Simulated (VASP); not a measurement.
Input:

```
CELL_PARAMETERS angstrom
      1.71208    -2.96541     0.00000
      1.71208     2.96541     0.00000
      0.00000     0.00000     6.10436
ATOMIC_POSITIONS crystal
  Ti 0.00000 0.00000 0.00000
  S  0.33333 0.66667 0.22999
  S  0.66667 0.33333 0.77001
```

Calculation: MS2 meta-GGA, VASP's PBE PAW potentials (set 64) (plane waves; VASP). Settings: 520 eV cut-off, 7×7×4 Γ-centred mesh, Gaussian smearing of 0.050 eV, potentials Ti_sv S.

Task: Predict the energy per atom (σ→0).

Result: 
| Item | Value |
|---|---|
| energy per atom (σ→0) | -11.426 eV/atom |

Only differences to runs with the same potentials and settings are physical.

The compound is TiS2 in the 1T layered structure. It was relaxed first, which changed the volume by +8 %. The start is the result of an earlier pass.
